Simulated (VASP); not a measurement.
Computed with PBE GGA, VASP's PBE PAW potentials (set 64) (plane waves; VASP).

VASP ran on this input.

POSCAR:
```
Nd
1
    3.6848420000     0.0000000000     0.0000000000
   -1.8424210000     3.1911660000     0.0000000000
    0.0000000000     0.0000000000    11.8183050000
Nd
4
Direct
  0.0000000000   0.0000000000   0.0000000000
  0.0000000000   0.0000000000   0.5000000000
  0.3333330000   0.6666670000   0.2500000000
  0.6666670000   0.3333330000   0.7500000000
```

File KPOINTS:
```
Automatic mesh
0
Gamma
8 8 3
0 0 0
```

**INCAR**
```
SYSTEM=Nd
PREC=Accurate; ENCUT=300; LREAL=F
LASPH=T
EDIFF=1E-6; NELM=100; ALGO=Normal
LMAXMIX=6
ISMEAR=0; SIGMA=0.2
GGA=PE
ISPIN=2
ISIF=2
LWAVE=F; LCHARG=F; LORBIT=11
```

POTCAR, in this order: Nd (PBE.64 set). Program: vasp_std. The INCAR's line for the spin-polarised start is left out here.

What VASP printed:

File OSZICAR:
```
...
DAV:  12    -0.376988596221E+02    0.23989E+01   -0.51984E+00  6160   0.131E+01    0.841E+01
DAV:  13    -0.347930812311E+02    0.29058E+01   -0.20930E+00  5849   0.822E+00    0.790E+01
DAV:  14    -0.332162534891E+02    0.15768E+01   -0.11230E+00  6104   0.503E+00    0.748E+01
DAV:  15    -0.290613721290E+02    0.41549E+01   -0.43115E+00  5473   0.102E+01    0.570E+01
DAV:  16    -0.275449914094E+02    0.15164E+01   -0.28767E+00  6216   0.720E+00    0.516E+01
DAV:  17    -0.277922643122E+02   -0.24727E+00   -0.13154E+00  5984   0.519E+00    0.485E+01
DAV:  18    -0.269302401030E+02    0.86202E+00   -0.12869E+00  5912   0.503E+00    0.434E+01
DAV:  19    -0.264737472489E+02    0.45649E+00   -0.92915E-01  6107   0.386E+00    0.396E+01
DAV:  20    -0.265407668070E+02   -0.67020E-01   -0.50193E-01  6048   0.206E+00    0.398E+01
DAV:  21    -0.264946287777E+02    0.46138E-01   -0.36013E-01  6080   0.173E+00    0.398E+01
DAV:  22    -0.263132195407E+02    0.18141E+00   -0.26952E-01  6040   0.166E+00    0.392E+01
DAV:  23    -0.262040216006E+02    0.10920E+00   -0.15470E-01  5920   0.127E+00    0.379E+01
DAV:  24    -0.260040204493E+02    0.20000E+00   -0.16677E-01  5888   0.163E+00    0.357E+01
DAV:  25    -0.260045723875E+02   -0.55194E-03   -0.90629E-02  6216   0.868E-01    0.353E+01
DAV:  26    -0.258905461071E+02    0.11403E+00   -0.13099E-01  5632   0.146E+00    0.354E+01
DAV:  27    -0.258587924220E+02    0.31754E-01   -0.74836E-02  6105   0.117E+00    0.360E+01
DAV:  28    -0.256608419331E+02    0.19795E+00   -0.88323E-02  5904   0.156E+00    0.326E+01
DAV:  29    -0.255183571979E+02    0.14248E+00   -0.20806E-01  5744   0.228E+00    0.269E+01
DAV:  30    -0.254309525459E+02    0.87405E-01   -0.27895E-01  5920   0.282E+00    0.232E+01
DAV:  31    -0.253752201278E+02    0.55732E-01   -0.63523E-01  5896   0.379E+00    0.139E+01
DAV:  32    -0.255153171007E+02   -0.14010E+00   -0.28813E-01  6032   0.278E+00    0.114E+01
DAV:  33    -0.255559801536E+02   -0.40663E-01   -0.18759E-01  6128   0.165E+00    0.106E+01
DAV:  34    -0.255766814929E+02   -0.20701E-01   -0.11334E-01  6216   0.107E+00    0.102E+01
DAV:  35    -0.255468712758E+02    0.29810E-01   -0.63562E-02  6008   0.684E-01    0.101E+01
DAV:  36    -0.256563899825E+02   -0.10952E+00   -0.12923E-01  6064   0.158E+00    0.747E+00
DAV:  37    -0.257060329163E+02   -0.49643E-01   -0.16281E-01  5880   0.211E+00    0.471E+00
DAV:  38    -0.256922884667E+02    0.13744E-01   -0.93727E-02  6160   0.115E+00    0.440E+00
DAV:  39    -0.256884283130E+02    0.38602E-02   -0.58105E-02  6240   0.588E-01    0.418E+00
DAV:  40    -0.256827392814E+02    0.56890E-02   -0.54906E-02  6056   0.740E-01    0.427E+00
DAV:  41    -0.256798433139E+02    0.28960E-02   -0.35619E-02  6184   0.365E-01    0.425E+00
DAV:  42    -0.257082543920E+02   -0.28411E-01   -0.56005E-02  5640   0.649E-01    0.438E+00
DAV:  43    -0.257830013777E+02   -0.74747E-01   -0.82344E-02  5752   0.118E+00    0.397E+00
DAV:  44    -0.258897251786E+02   -0.10672E+00   -0.24208E-01  5864   0.295E+00    0.319E+00
DAV:  45    -0.259157206788E+02   -0.25996E-01   -0.10256E-01  6066   0.173E+00    0.293E+00
DAV:  46    -0.259270546904E+02   -0.11334E-01   -0.86459E-02  5992   0.128E+00    0.284E+00
DAV:  47    -0.259243111620E+02    0.27435E-02   -0.63148E-02  5896   0.120E+00    0.254E+00
DAV:  48    -0.259319935023E+02   -0.76823E-02   -0.57185E-02  6168   0.645E-01    0.217E+00
DAV:  49    -0.259349141709E+02   -0.29207E-02   -0.41762E-02  6224   0.358E-01    0.199E+00
DAV:  50    -0.259374567373E+02   -0.25426E-02   -0.30913E-02  6104   0.347E-01    0.175E+00
DAV:  51    -0.259387130948E+02   -0.12564E-02   -0.22824E-02  5880   0.415E-01    0.136E+00
DAV:  52    -0.259401574059E+02   -0.14443E-02   -0.12656E-02  6168   0.276E-01    0.121E+00
DAV:  53    -0.259408834108E+02   -0.72600E-03   -0.95386E-03  6200   0.248E-01    0.945E-01
DAV:  54    -0.259410172188E+02   -0.13381E-03   -0.73039E-03  6080   0.260E-01    0.674E-01
DAV:  55    -0.259412405061E+02   -0.22329E-03   -0.54458E-03  6240   0.225E-01    0.452E-01
DAV:  56    -0.259412515315E+02   -0.11025E-04   -0.35543E-03  6048   0.173E-01    0.295E-01
DAV:  57    -0.259414656764E+02   -0.21414E-03   -0.27094E-03  6240   0.129E-01    0.176E-01
DAV:  58    -0.259418098332E+02   -0.34416E-03   -0.15312E-03  5776   0.932E-02    0.150E-01
DAV:  59    -0.259419555739E+02   -0.14574E-03   -0.96940E-04  5656   0.643E-02    0.128E-01
DAV:  60    -0.259420612386E+02   -0.10566E-03   -0.68801E-04  5080   0.568E-02    0.102E-01
DAV:  61    -0.259421368503E+02   -0.75612E-04   -0.52891E-04  5200   0.594E-02    0.925E-02
DAV:  62    -0.259421838218E+02   -0.46972E-04   -0.44637E-04  4192   0.459E-02    0.583E-02
DAV:  63    -0.259422231486E+02   -0.39327E-04   -0.36017E-04  4312   0.426E-02    0.467E-02
DAV:  64    -0.259422519487E+02   -0.28800E-04   -0.28915E-04  3928   0.349E-02    0.323E-02
DAV:  65    -0.259422794361E+02   -0.27487E-04   -0.24151E-04  3792   0.333E-02    0.289E-02
DAV:  66    -0.259423033484E+02   -0.23912E-04   -0.21588E-04  4120   0.341E-02    0.191E-02
DAV:  67    -0.259423231771E+02   -0.19829E-04   -0.18997E-04  3808   0.346E-02    0.168E-02
DAV:  68    -0.259423400184E+02   -0.16841E-04   -0.16919E-04  3768   0.286E-02    0.921E-03
DAV:  69    -0.259423565569E+02   -0.16539E-04   -0.15681E-04  3664   0.297E-02    0.105E-02
DAV:  70    -0.259423719295E+02   -0.15373E-04   -0.14221E-04  3952   0.301E-02    0.102E-02
DAV:  71    -0.259423837185E+02   -0.11789E-04   -0.12080E-04  3552   0.233E-02    0.103E-02
DAV:  72    -0.259423933084E+02   -0.95900E-05   -0.10909E-04  2896   0.197E-02    0.960E-03
DAV:  73    -0.259424029224E+02   -0.96140E-05   -0.10227E-04  2656   0.168E-02    0.867E-03
DAV:  74    -0.259424136112E+02   -0.10689E-04   -0.99808E-05  2704   0.154E-02    0.797E-03
DAV:  75    -0.259424240185E+02   -0.10407E-04   -0.99251E-05  2608   0.160E-02    0.667E-03
DAV:  76    -0.259424347089E+02   -0.10690E-04   -0.10013E-04  3296   0.164E-02    0.679E-03
DAV:  77    -0.259424442524E+02   -0.95435E-05   -0.92446E-05  2777   0.163E-02    0.566E-03
DAV:  78    -0.259424542067E+02   -0.99543E-05   -0.94672E-05  2928   0.163E-02    0.562E-03
DAV:  79    -0.259424635431E+02   -0.93364E-05   -0.90492E-05  3264   0.157E-02    0.578E-03
DAV:  80    -0.259424723642E+02   -0.88212E-05   -0.86344E-05  2904   0.163E-02    0.558E-03
DAV:  81    -0.259424808630E+02   -0.84988E-05   -0.91840E-05  3600   0.234E-02    0.767E-03
DAV:  82    -0.259424885481E+02   -0.76851E-05   -0.83222E-05  2952   0.207E-02    0.671E-03
DAV:  83    -0.259424960592E+02   -0.75111E-05   -0.78474E-05  2561   0.111E-02    0.684E-03
DAV:  84    -0.259425041951E+02   -0.81359E-05   -0.78073E-05  2475   0.132E-02    0.668E-03
DAV:  85    -0.259425127320E+02   -0.85369E-05   -0.80063E-05  2430   0.116E-02    0.581E-03
DAV:  86    -0.259425205173E+02   -0.77854E-05   -0.80164E-05  2569   0.146E-02    0.307E-03
DAV:  87    -0.259425283422E+02   -0.78249E-05   -0.77783E-05  2726   0.114E-02    0.193E-03
DAV:  88    -0.259425361583E+02   -0.78161E-05   -0.75432E-05  2822   0.158E-02    0.249E-03
DAV:  89    -0.259425430705E+02   -0.69122E-05   -0.71356E-05  2723   0.110E-02    0.191E-03
DAV:  90    -0.259425498217E+02   -0.67512E-05   -0.69242E-05  2389   0.104E-02    0.152E-03
DAV:  91    -0.259425566076E+02   -0.67859E-05   -0.67065E-05  2449   0.860E-03    0.148E-03
DAV:  92    -0.259425633235E+02   -0.67159E-05   -0.65255E-05  2340   0.971E-03    0.957E-04
DAV:  93    -0.259425698023E+02   -0.64788E-05   -0.63893E-05  2436   0.834E-03    0.104E-03
DAV:  94    -0.259425759381E+02   -0.61358E-05   -0.61534E-05  2295   0.906E-03    0.113E-03
DAV:  95    -0.259425818264E+02   -0.58884E-05   -0.58611E-05  2295   0.718E-03    0.140E-03
DAV:  96    -0.259425874386E+02   -0.56121E-05   -0.55898E-05  2295   0.766E-03    0.166E-03
DAV:  97    -0.259425927401E+02   -0.53015E-05   -0.52805E-05  2295   0.606E-03    0.188E-03
DAV:  98    -0.259425977707E+02   -0.50306E-05   -0.50079E-05  2295   0.650E-03    0.214E-03
DAV:  99    -0.259426025731E+02   -0.48024E-05   -0.47630E-05  2295   0.526E-03    0.231E-03
DAV: 100    -0.259426071852E+02   -0.46121E-05   -0.45429E-05  2295   0.580E-03
   1 F= -.25942607E+02 E0= -.25807016E+02  d E =-.271181E+00  mag=    16.5461
```

**OUTCAR**
```
------------------------ aborting loop EDIFF was not reached (unconverged)  ----------------------------
  FORCE on cell =-STRESS in cart. coord.  units (eV):
  Direction    XX          YY          ZZ          XY          YZ          ZX
  --------------------------------------------------------------------------------------
  Total       -1.1194626     -1.1194621     -1.2222810      0.0000000      0.0000000     -0.0000000
  in kB      -12.9061505    -12.9061442    -14.0915315      0.0000000      0.0000000     -0.0000000
  external PRESSURE =     -13.3012754 kB  Pullay stress =       0.0000000 kB
  volume of cell :      138.97
      direct lattice vectors                 reciprocal lattice vectors
     3.684842000  0.000000000  0.000000000     0.271382057  0.156682542  0.000000000
    -1.842421000  3.191166000  0.000000000     0.000000000  0.313365083  0.000000000
     0.000000000  0.000000000 11.818305000     0.000000000  0.000000000  0.084614503
 POSITION                                       TOTAL-FORCE (eV/Angst)
 -----------------------------------------------------------------------------------
      0.00000      0.00000      0.00000        -0.000000      0.000000     -0.000000
      0.00000      0.00000      5.90915        -0.000000      0.000000     -0.000000
     -0.00000      2.12745      2.95458        -0.000000      0.000000     -0.000000
      1.84242      1.06372      8.86373         0.000000     -0.000000      0.000000
 -----------------------------------------------------------------------------------
    total drift:                                0.000000     -0.000000      0.000000
  FREE ENERGIE OF THE ION-ELECTRON SYSTEM (eV)
  ---------------------------------------------------
  free  energy   TOTEN  =       -25.9426071852 eV

  energy  without entropy=      -25.6714257611  energy(sigma->0) =      -25.80701647

 total charge

# of ion       s       p       d       f       tot
--------------------------------------------------
    1        2.011   5.349   0.552   3.273  11.185
    2        2.011   5.349   0.552   3.273  11.185
    3        2.012   5.354   0.545   3.274  11.184
    4        2.012   5.354   0.545   3.274  11.184
--------------------------------------------------
tot          8.045  21.406   2.194  13.095  44.740

 magnetization (x)

# of ion       s       p       d       f       tot
--------------------------------------------------
    1       -0.006  -0.074   0.232   3.247   3.399
    2       -0.006  -0.074   0.232   3.247   3.399
    3       -0.008  -0.070   0.203   3.251   3.374
    4       -0.008  -0.070   0.203   3.251   3.374
--------------------------------------------------
tot         -0.029  -0.289   0.869  12.995  13.546
```
(Selected blocks of OUTCAR.)

### stdout
```
...
 -----------------------------------------------------------------------------
|                                                                             |
|           W    W    AA    RRRRR   N    N  II  N    N   GGGG   !!!           |
|           W    W   A  A   R    R  NN   N  II  NN   N  G    G  !!!           |
|           W    W  A    A  R    R  N N  N  II  N N  N  G       !!!           |
|           W WW W  AAAAAA  RRRRR   N  N N  II  N  N N  G  GGG   !            |
|           WW  WW  A    A  R   R   N   NN  II  N   NN  G    G                |
|           W    W  A    A  R    R  N    N  II  N    N   GGGG   !!!           |
|                                                                             |
|     The electronic self-consistency was not achieved in the given           |
|     number of steps (NELM). The forces and other quantities evaluated       |
|     might not be reliable so examine the results carefully. If you find     |
|     spurious results, we suggest increasing NELM, if you were close to      |
|     convergence or switching to a different ALGO or adjusting the           |
|     density mixing parameters otherwise.                                    |
|                                                                             |
 -----------------------------------------------------------------------------

 -----------------------------------------------------------------------------
|                                                                             |
|           W    W    AA    RRRRR   N    N  II  N    N   GGGG   !!!           |
|           W    W   A  A   R    R  NN   N  II  NN   N  G    G  !!!           |
|           W    W  A    A  R    R  N N  N  II  N N  N  G       !!!           |
|           W WW W  AAAAAA  RRRRR   N  N N  II  N  N N  G  GGG   !            |
|           WW  WW  A    A  R   R   N   NN  II  N   NN  G    G                |
|           W    W  A    A  R    R  N    N  II  N    N   GGGG   !!!           |
|                                                                             |
|     Your highest band is occupied at some k-points! Unless you are          |
|     performing a calculation for an insulator or semiconductor, without     |
|     unoccupied bands, you have included TOO FEW BANDS!! Please increase     |
|     the parameter NBANDS in file INCAR to ensure that the highest band      |
|     is unoccupied at all k-points. It is always recommended to include      |
|     a few unoccupied bands to accelerate the convergence of                 |
|     molecular-dynamics runs (even for insulators or semiconductors),        |
|     since the presence of unoccupied bands improves wavefunction            |
|     prediction and helps to suppress 'band-crossings'.                      |
|                                                                             |
 -----------------------------------------------------------------------------

   1 F= -.25942607E+02 E0= -.25807016E+02  d E =-.271181E+00  mag=    16.5461
```

Convergence was not reached.

At this cut-off the stress carries a Pulay error, which pulls relaxed volumes low.  The run starts ferromagnetic, with 3 μB on each atom, and stays so; real neodymium orders antiferromagnetically at low temperature, which this run doesn't test.

The structure comes from a computed database's Nd entry; how it stands against other phases isn't given here. The cell was not relaxed at this level. The run is one of a series of settings (KPOINTS 8×8×3 Γ-centred mesh against the base run), some of them coarse on purpose. VASP warned that the highest band is occupied, so more bands are needed.
